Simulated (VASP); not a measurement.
Computed with PBE GGA, VASP's PBE PAW potentials (set 64) (plane waves; VASP 6.6.1).

VASP ran on this input.

POSCAR:
```
RuAl(110) slab
1
    3.0038679033     0.0000000000     0.0000000000
    0.0000000000     4.2481111789     0.0000000000
    0.0000000000     0.0000000000    25.6898478614
Al Ru
5 5
Direct
  0.5000000000   0.0000000000   0.3346390000
  0.5000000000   0.5000000000   0.4173190000
  0.5000000000   0.0000000000   0.5000000000
  0.5000000000   0.5000000000   0.5826810000
  0.5000000000   0.0000000000   0.6653610000
  0.0000000000   0.5000000000   0.3346390000
  0.0000000000   0.0000000000   0.4173190000
  0.0000000000   0.5000000000   0.5000000000
  0.0000000000   0.0000000000   0.5826810000
  0.0000000000   0.5000000000   0.6653610000
```

INCAR:
```
NELMIN = 4
SIGMA = 0.1
PREC = Normal
ISIF = 2
EDIFFG = -0.03
LCHARG = F
ALGO = Normal
SYSTEM = RuAl(110) slab
NSW = 50   ! most ionic steps
DIPOL = 0.5 0.5 0.5
ENCUT = 400
IBRION = 2
LDIPOL = T
IDIPOL = 3
EDIFF = 1E-5   ! SCF stop (eV)
LREAL = F   ! projection in real space or not
LASPH = T
NELM = 100
GGA = PE
LMAXMIX = 4
ISMEAR = 1   ! Methfessel-Paxton
LWAVE = T
```

### KPOINTS
```
K-points
0
G
 9 7 1
```

POTCAR, in this order: Al Ru_pv (PBE.64 set). Program: vasp_std.

Question: Predict the energy per atom (σ→0), band gap (on the k-mesh).

Answer: 
```
Quantity                                                     Value
------------------------  ----------------------------------------
energy per atom (σ→0)                               -6.772 eV/atom
band gap (on the k-mesh)  none (metal, semimetal or under 0.01 eV)
```

File OSZICAR:
```
...
DAV:   1    -0.677171936399E+02    0.20135E-02   -0.38922E-01  2211   0.641E+00    0.110E-01
DAV:   2    -0.677206069600E+02   -0.34133E-02   -0.28763E-02  2070   0.105E+00    0.308E-01
DAV:   3    -0.677195295367E+02    0.10774E-02   -0.48250E-03  2468   0.477E-01    0.661E-02
DAV:   4    -0.677194985231E+02    0.31014E-04   -0.31873E-04  2513   0.105E-01    0.338E-02
DAV:   5    -0.677195102748E+02   -0.11752E-04   -0.11029E-04  2188   0.910E-02    0.383E-02
DAV:   6    -0.677194968726E+02    0.13402E-04   -0.76707E-05  2033   0.801E-02    0.124E-02
DAV:   7    -0.677194985430E+02   -0.16704E-05   -0.70920E-06  1062   0.210E-02
   6 F= -.67719499E+02 E0= -.67718912E+02  d E =-.285337E-03
```

The cell is a thin slab with vacuum, built from RuAl (CsCl type): (110) face.
